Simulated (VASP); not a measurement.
Computed with r2SCAN meta-GGA, VASP's PBE PAW potentials (set 64) (plane waves; VASP 6.6.1).

Gaps are without spin-orbit coupling.

Question: Order these relaxed crystals by band gap, smallest first: ZrPbO3, Pm-3m (221); Mg3CdO4, Pm-3m (221); CdTe, P6_3mc (186); BN, F-43m (216).

Answer: CdTe, P6_3mc (186) (1.22 eV), Mg3CdO4, Pm-3m (221) (1.82 eV), ZrPbO3, Pm-3m (221) (2.84 eV), BN, F-43m (216) (4.98 eV)
